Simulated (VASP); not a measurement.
Output of a VASP run:

### OSZICAR
```
       N       E                     dE             d eps       ncg     rms          rms(c)
DAV:   1     0.924678402553E+02    0.92468E+02   -0.62096E+03   678   0.120E+03
DAV:   2    -0.579063311336E+01   -0.98258E+02   -0.91099E+02   971   0.322E+02
DAV:   3    -0.141719320615E+02   -0.83813E+01   -0.82819E+01  1010   0.947E+01
DAV:   4    -0.142951985837E+02   -0.12327E+00   -0.12302E+00  1016   0.974E+00
DAV:   5    -0.142962053351E+02   -0.10068E-02   -0.10065E-02   947   0.672E-01    0.154E+01
DAV:   6    -0.124404823181E+02    0.18557E+01   -0.13104E+01  1003   0.294E+01    0.155E+01
DAV:   7    -0.123586978667E+02    0.81784E-01   -0.54663E-01   971   0.703E+00    0.926E+00
DAV:   8    -0.123857500420E+02   -0.27052E-01   -0.86589E-02   990   0.399E+00    0.693E-01
DAV:   9    -0.123857418652E+02    0.81768E-05   -0.44466E-03   810   0.623E-01    0.112E-01
DAV:  10    -0.123867730731E+02   -0.10312E-02   -0.13083E-03   695   0.373E-01    0.114E-01
DAV:  11    -0.123868034447E+02   -0.30372E-04   -0.94388E-05   993   0.116E-01    0.432E-02
DAV:  12    -0.123868143781E+02   -0.10933E-04   -0.34590E-05   707   0.555E-02    0.265E-03
DAV:  13    -0.123868146582E+02   -0.28014E-06   -0.13332E-06   641   0.137E-02
   1 F= -.12386815E+02 E0= -.12386815E+02  d E =-.123868E+02
```

OUTCAR:
```
------------------------ aborting loop because EDIFF is reached ----------------------------------------
  FORCE on cell =-STRESS in cart. coord.  units (eV):
  Direction    XX          YY          ZZ          XY          YZ          ZX
  --------------------------------------------------------------------------------------
  Total        0.0042264      0.0042264      0.0042264     -0.0000000     -0.0000000      0.0000000
  in kB        0.2119798      0.2119798      0.2119798     -0.0000000     -0.0000000      0.0000000
  external PRESSURE =       0.2119798 kB  Pullay stress =       0.0000000 kB
  volume of cell :       31.94
      direct lattice vectors                 reciprocal lattice vectors
     0.000000000  2.518361530  2.518361530    -0.198541788  0.198541788  0.198541788
     2.518361530  0.000000000  2.518361530     0.198541788 -0.198541788  0.198541788
     2.518361530  2.518361530  0.000000000     0.198541788  0.198541788 -0.198541788
  FREE ENERGIE OF THE ION-ELECTRON SYSTEM (eV)
  ---------------------------------------------------
  free  energy   TOTEN  =       -12.3868146582 eV

  energy  without entropy=      -12.3868146582  energy(sigma->0) =      -12.38681466

 reached required accuracy - stopping structural energy minimisation
```
(Selected blocks of OUTCAR.)

**POSCAR**
```
EuO
1
    0.0000000000     2.5183615300     2.5183615300
    2.5183615300    -0.0000000000     2.5183615300
    2.5183615300     2.5183615300     0.0000000000
Eu O
1 1
Direct
  0.0000000000   0.0000000000   0.0000000000
  0.5000000000   0.5000000000   0.5000000000
```

Q: Write an INCAR and KPOINTS that could have produced this output.

A: This is not unique; one that fits is the input of the run itself, RPBE GGA, plane waves, VASP's PBE PAW potentials (set 64).

### KPOINTS
```
Automatic mesh
0
Gamma
8 8 8
0 0 0
```

**INCAR**
```
SYSTEM = EuO
PREC = Accurate
ENCUT = 520
EDIFF = 1E-6
NELM = 100
ALGO = Normal
LREAL = .FALSE.
LASPH = .TRUE.
ISMEAR = 0
SIGMA = 0.05
GGA = RP
LMAXMIX = 6
LWAVE = .FALSE.
LCHARG = .FALSE.
IBRION = 2
ISIF = 3
NSW = 60
EDIFFG = -0.01
```

POTCAR, in this order: Eu_2 O (PBE.64 set). Program: vasp_std.

The 4f electrons are frozen in the core of the lanthanide potential, so 4f levels, which can set the real gap, and their magnetism are missing.

The compound is EuO in the rock salt structure. It was relaxed first, which changed the volume by -6 %. The start is the result of an earlier pass.
